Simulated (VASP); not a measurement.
Four VASP jobs (plane waves, PAW):

A. InP (zinc blende), 2 atoms, PBE, static run, 520 eV, 8×8×8 Γ-centred mesh
B. BeTe (zinc blende), 2 atoms, LDA, static run, 400 eV, 9×9×9 Γ-centred mesh
C. InP (relaxed from the WC structure, space group P-6m2), 2 atoms, r2SCAN, static run, 400 eV, 12×12×12 Γ-centred mesh
D. MgTe (space group P6_3/mmc), 4 atoms, PBEsol, optics run with many empty bands, 400 eV, 11×11×6 Γ-centred mesh

Times come from single runs on busy shared machines, so they are rough: good to a factor of about 2.

Task: Order them by core time, cheapest first.

Result: B (10 core-seconds), A (40 core-seconds), D (2 core-minutes), C (9 core-minutes)
